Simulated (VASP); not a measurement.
Here is a VASP 6.6.1 calculation.

INCAR

```
SYSTEM = HoO
  ALGO = Normal
  EDIFF = 1E-6
  ENCUT = 520
  GGA = PE
  ISIF = 2
  ISMEAR = 0
  ISPIN = 2
  LASPH = .TRUE.
  LCHARG = .FALSE.
  LDAU = .TRUE.
  LDAUJ = 0 0
  LDAUL = 3 -1
  LDAUPRINT = 1
  LDAUTYPE = 2
  LDAUU = 7 0
  LMAXMIX = 6
  LORBIT = 11
  LREAL = .FALSE.
  LWAVE = .FALSE.
  MAGMOM = 4 -4 0 0
  NELM = 150
  PREC = Accurate
  SIGMA = 0.05
```

KPOINTS

```
k-points
0
G
  6 6 6
  0 0 0
```

POSCAR

```
HoO
1.0
    0.0000000000      2.7574736800      2.7574736800
    2.7574736800      0.0000000000      2.7574736800
    2.7574736800      2.7574736800      0.0000000000
Ho O
2 2
Direct
    0.0000000000      0.0000000000      0.0000000000
    0.5000000000      0.5000000000      0.5000000000
    0.2500000000      0.2500000000      0.2500000000
    0.7500000000      0.7500000000      0.7500000000
```

Potentials or basis: VASP PAW PBE potentials, release 64 (Ho, O).

The run is started by

```bash
$ cat potpaw_PBE.64/Ho/POTCAR potpaw_PBE.64/O/POTCAR > POTCAR
$ mpirun -np 1 vasp_std > vasp.out
```

Q: Estimate the net moment.

A: 0.00 μB per cell.

Q: Predict the pressure.

A: 50.6 GPa.

Eigenvalues of the final occupation matrices:
| site | spin | trace | eigenvalues |
| --- | --- | --- | --- |
| site 1 f | 1 | 6.99 | 1.00 1.00 1.00 1.00 1.00 1.00 1.01 |
| site 1 f | 2 | 3.07 | 0.01 0.01 0.01 0.08 0.99 0.99 0.99 |
| site 2 f | 1 | 3.07 | 0.01 0.01 0.01 0.08 0.99 0.99 0.99 |
| site 2 f | 2 | 6.99 | 1.00 1.00 1.00 1.00 1.00 1.00 1.01 |

Caveat: the magnetic or orbital state may not be the lowest; the pressure on the cell as given is tens of GPa; spin-orbit coupling is left out, which moves the levels of the heavy elements. The state reached can hang on the start; a lower one may exist.

Time and hardware: the PBE+U single point behind this (4 atoms in its input) needed 3.6 min of wall time on one MPI rank of AMD EPYC 9R45 (Zen 5). The host was shared with other jobs.
